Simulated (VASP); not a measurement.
Runs of VASP 6.6.1 on CsNbCl2. All rows change the cell; the cell of one of them follows. Symmetry: P4/mmm, No. 123, tetragonal system. Conventional cell: a = 4.059 Å, b = 4.059 Å, c = 8.172 Å, α = 90.00°, β = 90.00°, γ = 90.00°. Cs (site symmetry 4/mmm) is surrounded by 8 Cl at 3.56 Å and 4 Cs at 4.06 Å and 2 Nb at 4.09 Å. Nb (site symmetry 4/mmm) has 8 Cl at 3.49 Å as nearest neighbours. Cl (site symmetry 4mm) is surrounded by 4 Nb at 3.49 Å and 4 Cs at 3.56 Å and 1 Cl at 3.96 Å. The cell was built by a generator and needn't be a form met in nature.

| task | cell | k mesh | cutoff (eV) | gap on the mesh (eV) | pressure (GPa) | relaxed volume (Å³/atom) | largest force (eV/Å) |
| --- | --- | --- | --- | --- | --- | --- | --- |
| single point | species swapped into the Er2GaCu type (P4/mmm, No. 123) | 4 × 4 × 2 | 520 | none | -5.2 | - | (b) |
| relaxation of cell and atoms | relaxed from: species swapped into the Er2GaCu type (P4/mmm, No. 123) | 4 × 4 × 2 | 600 | none | -0.1 | 23.62 | 0.01 |
| relaxation of cell and atoms | relaxed from: species swapped into the Er2GaCu type (P4/mmm, No. 123) | 6 × 6 × 2 | 600 | none | -0.1 | (a) | 0.01 |
| single point | species swapped into the Er2GaCu type (P4/mmm, No. 123) | 6 × 6 × 2 | 520 | none | 0.1 | - | 0.01 |

Alike in all rows: level PBE; potentials or basis VASP PAW PBE potentials, release 64 (Cs_sv, Nb_sv, Cl); no spin polarisation; smearing gaussian 0.1 eV; the mesh is coarse, so values aren't converged.

Q: Fill in the values left out.

A: (a) 23.65; (b) 0.74.

Caveats: all runs use coarse meshes; the volume moved by over 15 % at a fixed basis, so the end points are rough (some runs).

A k mesh can miss the band edges, and the runs leave out spin-orbit coupling on Cs, Nb.

A gap of «none» marks a metal or a gap under the smearing width.

Wall times with 4 atoms in the input: PBE single point (2 runs), 19 to 54 s each; PBE cell relaxation (2 runs), 3.3 to 7.7 min each. They ran on one MPI rank of AMD EPYC 9R45 (Zen 5). Launch command: `mpirun -np 1 vasp_std > vasp.out`. The times give a sense of scale, and aren't a controlled comparison. The hosts were shared with other jobs.
